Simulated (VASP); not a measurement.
# Cd2SO (P-4m2) in VASP: a series of runs, part 2 of 2

VASP 6.6.1. Earlier steps stand in the parts before.

## (3) Single point, PBEsol, collinear spin, zero start

The input, INCAR:

```
SYSTEM = Cd2SO
  ALGO = Normal
  EDIFF = 1E-6
  ENCUT = 600
  GGA = PS
  GGA_COMPAT = .False.
  ISIF = 2
  ISMEAR = -1
  ISPIN = 2
  LASPH = .True.
  LCHARG = .False.
  LORBIT = 11
  LREAL = .False.
  LWAVE = .False.
  MAGMOM = 0 0 0 0
  NBANDS = 30
  NELM = 200
  PREC = Accurate
  SIGMA = 0.02
```

The input, KPOINTS:

```
k-points
0
Gamma
  4 4 4
  0 0 0
```

The input, POSCAR:

```
Cd2SO
1.0
    3.9189704289      0.0000000000      0.0000000000
    0.0000000000      3.9189704289      0.0000000000
    0.0000000000      0.0000000000      5.2880413861
O Cd S
1 2 1
Direct
    0.0000000000      0.0000000000      0.0000000000
    0.0000000000      0.5000000000      0.7968472649
    0.5000000000      0.0000000000      0.2031527351
    0.5000000000      0.5000000000      0.5000000000
```

Potentials or basis: VASP PAW PBE potentials, release 64 (O, Cd, S).

Launch:

```console
$ cat potpaw_PBE.64/O/POTCAR potpaw_PBE.64/Cd/POTCAR potpaw_PBE.64/S/POTCAR > POTCAR
$ mpirun -np 1 vasp_std > vasp.out
```

OUTCAR:

```text
SYSTEM = Cd2SO
   EDIFF = 1E-6
   ENCUT = 600
   GGA = PS
   ISIF = 2
   ISMEAR = -1
   ISPIN = 2
   LASPH = .True.
   LORBIT = 11
   LREAL = .False.
   NELM = 200
   PREC = Accurate

 ion  position               nearest neighbor table
   1  0.000  0.000  0.000-   2 2.23   3 2.23   2 2.23   3 2.23
   2  0.000  0.500  0.797-   1 2.23   1 2.23   4 2.51   4 2.51   3 3.51   3 3.51   3 3.51   3 3.51

   3  0.500  0.000  0.203-   1 2.23   1 2.23   4 2.51   4 2.51   2 3.51   2 3.51   2 3.51   2 3.51

   4  0.500  0.500  0.500-   2 2.51   3 2.51   3 2.51   2 2.51

  LATTYP: Found a simple tetragonal cell.
 ALAT       =     3.9189704289
 C/A-ratio  =     1.3493445490

  Lattice vectors:

 A1 = (   3.9189704289,   0.0000000000,   0.0000000000)
 A2 = (   0.0000000000,   3.9189704289,   0.0000000000)
 A3 = (   0.0000000000,   0.0000000000,   5.2880413861)

Analysis of symmetry for initial positions (statically):
=====================================================================
 Subroutine PRICEL returns:
 Original cell was already a primitive cell.

 Routine SETGRP: Setting up the symmetry group for a
 simple tetragonal supercell.

 Subroutine GETGRP returns: Found  8 space group operations
 (whereof  8 operations were pure point group operations)
 out of a pool of 16 trial point group operations.

The static configuration has the point symmetry D_2d.

Analysis of symmetry for dynamics (positions and initial velocities):
=====================================================================
 Subroutine PRICEL returns:
 Original cell was already a primitive cell.

 Routine SETGRP: Setting up the symmetry group for a
 simple tetragonal supercell.

 Subroutine GETGRP returns: Found  8 space group operations
 (whereof  8 operations were pure point group operations)
 out of a pool of 16 trial point group operations.

The dynamic configuration has the point symmetry D_2d.

Analysis of structural, dynamic, and magnetic symmetry:
[... 157 lines left out ...]

 E-fermi :   0.9345     XC(G=0):  -9.8978

 val. band max:        0.9324026357   @ k =   0.0000   0.0000   0.0000
 cond. band min:       2.3408641401   @ k =   0.0000   0.0000   0.2500
 fundamental gap:      1.4084615044
 Fermi energy:         0.9345152736

 spin component 1

 k-point     1 :       0.0000    0.0000    0.0000
  band No.  band energies     occupation
      1     -15.7980      1.00000
      2     -11.1143      1.00000
      3      -6.5665      1.00000
      4      -6.5665      1.00000
      5      -6.4565      1.00000
      6      -6.3995      1.00000
[... 583 lines left out ...]
     29      15.6675      0.00000
     30      16.3694      0.00000
 Fermi energy:         0.9345152736

 spin component 2

 k-point     1 :       0.0000    0.0000    0.0000
  band No.  band energies     occupation
      1     -15.7980      1.00000
      2     -11.1143      1.00000
      3      -6.5665      1.00000
      4      -6.5665      1.00000
      5      -6.4565      1.00000
      6      -6.3995      1.00000
[... 583 lines left out ...]
     29      15.6675      0.00000
     30      16.3694      0.00000

------------------------ aborting loop because EDIFF is reached ----------------------------------------

  FORCE on cell =-STRESS in cart. coord.  units (eV):
  Direction    XX          YY          ZZ          XY          YZ          ZX
  --------------------------------------------------------------------------------------
  -------------------------------------------------------------------------------------
  Total       -0.4260024     -0.4260024     -0.4029354      0.0000000      0.0000000      0.0000000
  in kB       -8.4039569     -8.4039569     -7.9489021      0.0000000      0.0000000      0.0000000
  external PRESSURE =      -8.2522719 kB  Pullay stress =       0.0000000 kB

 VOLUME and BASIS-vectors are now :
 -----------------------------------------------------------------------------
  energy-cutoff  :      600.00
  volume of cell :       81.22
      direct lattice vectors                 reciprocal lattice vectors
     3.918970429  0.000000000  0.000000000     0.255169060  0.000000000  0.000000000
     0.000000000  3.918970429  0.000000000     0.000000000  0.255169060  0.000000000
     0.000000000  0.000000000  5.288041386     0.000000000  0.000000000  0.189105933

 POSITION                                       TOTAL-FORCE (eV/Angst)
 -----------------------------------------------------------------------------------
      0.00000      0.00000      0.00000         0.000000     -0.000000      0.000000
      0.00000      1.95949      4.21376         0.000000      0.000000     -0.102385
      1.95949      0.00000      1.07428         0.000000     -0.000000      0.102385
      1.95949      1.95949      2.64402         0.000000      0.000000      0.000000
 -----------------------------------------------------------------------------------
    total drift:                                0.000000      0.000000     -0.000000

  FREE ENERGIE OF THE ION-ELECTRON SYSTEM (eV)
  ---------------------------------------------------
  free  energy   TOTEN  =       -14.9490095326 eV

  energy  without entropy=      -14.9479609174  energy(sigma->0) =      -14.94848523

 total charge

# of ion       s       p       d       tot
------------------------------------------
    1        1.555   3.331   0.000   4.887
    2        0.402   0.306   9.588  10.296
    3        0.402   0.306   9.588  10.296
    4        1.323   2.379   0.000   3.701
--------------------------------------------------
tot          3.681   6.322  19.177  29.179

 magnetization (x)

# of ion       s       p       d       tot
------------------------------------------
    1        0.000  -0.000   0.000  -0.000
    2        0.000   0.000   0.000   0.000
    3        0.000   0.000   0.000   0.000
    4        0.000  -0.000   0.000  -0.000
--------------------------------------------------
tot          0.000  -0.000   0.000  -0.000
```

OSZICAR:

```text
N       E                     dE             d eps       ncg     rms          rms(c)
DAV:   1     0.278375597364E+03    0.27838E+03   -0.19085E+04  2160   0.127E+03
DAV:   2    -0.288512499689E+01   -0.28126E+03   -0.26346E+03  2400   0.321E+02
DAV:   3    -0.173330265841E+02   -0.14448E+02   -0.14317E+02  2550   0.757E+01
DAV:   4    -0.174313702823E+02   -0.98344E-01   -0.98308E-01  2400   0.613E+00
DAV:   5    -0.174322244575E+02   -0.85418E-03   -0.85415E-03  2546   0.532E-01    0.132E+01
DAV:   6    -0.151209009975E+02    0.23113E+01   -0.58654E+00  2674   0.298E+01    0.104E+01
DAV:   7    -0.149948259214E+02    0.12608E+00   -0.21380E+00  2460   0.822E+00    0.652E+00
DAV:   8    -0.149494017172E+02    0.45424E-01   -0.20704E-01  2322   0.266E+00    0.137E+00
DAV:   9    -0.149489021128E+02    0.49960E-03   -0.11824E-02  2612   0.749E-01    0.222E-01
DAV:  10    -0.149488899901E+02    0.12123E-04   -0.25445E-03  2364   0.281E-01    0.822E-02
DAV:  11    -0.149489774422E+02   -0.87452E-04   -0.11304E-04  2472   0.759E-02    0.389E-02
DAV:  12    -0.149489990865E+02   -0.21644E-04   -0.15755E-05  2490   0.250E-02    0.230E-02
DAV:  13    -0.149490094378E+02   -0.10351E-04   -0.68289E-06  2430   0.157E-02    0.626E-03
DAV:  14    -0.149490095326E+02   -0.94737E-07   -0.73856E-07  1898   0.662E-03
   1 F= -.14949010E+02 E0= -.14948485E+02  d E =-.104862E-02  mag=    -0.0000
```

Wall time 90 s (1 thread of Intel Xeon 8481C, shared host); peak memory 0.27 GiB.

Results:

* Free energy: -14.9490 eV
* Pressure: -0.8 GPa
* Largest force: 0.102 eV/Å
* Band gap on the k mesh: zero (filled and empty bands touch)
* Net moment: 0.00 μB per cell
* Valence electrons inside the program's atomic spheres: O 4.89; Cd 10.30; S 3.70

Forces on the atoms (eV/Å):
```
O    0.000  0.000  0.000
Cd   0.000  0.000 -0.102
Cd   0.000  0.000  0.102
S    0.000  0.000  0.000
```

Caveat: the k points lie up to 0.40 Å⁻¹ apart; semilocal functionals underestimate gaps, and a narrow one can read as zero; the PAW data sets were made with another functional, which shifts forces and pressure a little.

## (4) Single point, PBEsol

The input, INCAR:

```
SYSTEM = Cd2SO
  PREC = Accurate
  ENCUT = 600
  EDIFF = 1E-6
  ISMEAR = -5
  SIGMA = 0.1
  LREAL = .False.
  LASPH = .True.
  NELM = 120
  ALGO = Normal
  ISIF = 2
  LWAVE = .False.
  LCHARG = .True.
  GGA = PS
  LELF = .True.
  LVHAR = .True.
  NBANDS = 26
  GGA_COMPAT = .False.
```

The input, KPOINTS:

```
Automatic mesh
0
Gamma
  4 4 4
  0 0 0
```

POSCAR is that of step 3.

Launch:

```console
$ cat potpaw_PBE.64/O/POTCAR potpaw_PBE.64/Cd/POTCAR potpaw_PBE.64/S/POTCAR > POTCAR
$ mpirun -np 1 vasp_std > vasp.out
```

It took 25 s on 1 thread of Intel Xeon (Emerald Rapids), shared host; peak memory 0.22 GiB.

The run converged. Its results:

```
Free energy            : -14.9481 eV
Pressure               : -0.8 GPa
Largest force          : 0.103 eV/Å
Band gap on the k mesh : zero (filled and empty bands touch)
```

Forces in eV/Å, atoms in the order of the input:
```
O    0.000  0.000  0.000
Cd   0.000  0.000 -0.103
Cd   0.000  0.000  0.103
S    0.000  0.000  0.000
```

Levels at points of the mesh, in eV from the Fermi level:
```
           k point  band 15  band 16  band 17  band 18  band 19  band 20  band 21  band 22
(0.00, 0.00, 0.00)    -2.09    -0.12    -0.07     0.00     0.00     4.31     5.37     8.54
(0.50, 0.00, 0.00)    -1.97    -1.66    -1.36    -0.27     3.63     4.03     5.95     6.08
(0.50, 0.50, 0.00)    -2.05    -1.71    -1.71    -1.52     3.38     4.00     5.51     5.51
(0.00, 0.00, 0.50)    -1.61    -1.50    -0.44    -0.44     2.70     3.77     5.81     6.83
(0.50, 0.00, 0.50)    -1.36    -0.74    -0.74    -0.23     2.13     4.52     5.75     7.98
(0.50, 0.50, 0.50)    -2.53    -2.25    -2.01    -2.01     5.09     5.09     5.34     6.34
```

Caveat: the k points lie up to 0.40 Å⁻¹ apart; semilocal functionals underestimate gaps, and a narrow one can read as zero; the PAW data sets were made with another functional, which shifts forces and pressure a little; tetrahedron occupations give inexact forces and stress in metals.

## (5) Summary

| spin | smearing | gap on the mesh (eV) | pressure (GPa) | largest force (eV/Å) |
| --- | --- | --- | --- | --- |
| off | fermi-dirac 0.2 eV | none | -0.8 | 0.09 |
| collinear, zero start | fermi-dirac 0.02 eV | none | -0.8 | 0.10 |
| off | tetrahedron | none | -0.8 | 0.10 |

Alike in all rows: task single point; level PBEsol; potentials or basis VASP PAW PBE potentials, release 64 (O, Cd, S); cell as given; k mesh 4 × 4 × 4; cutoff (eV) 600.

Caveats: all runs use coarse meshes; semilocal functionals underestimate gaps, and a narrow one can read as zero; the PAW data sets were made with another functional, which shifts forces and pressure a little; tetrahedron occupations give inexact forces and stress in metals (at least some runs).

Absolute energies hang on the potentials; compare differences alone.

The gap in the log of VASP goes by the Fermi energy; the results here count the filled bands.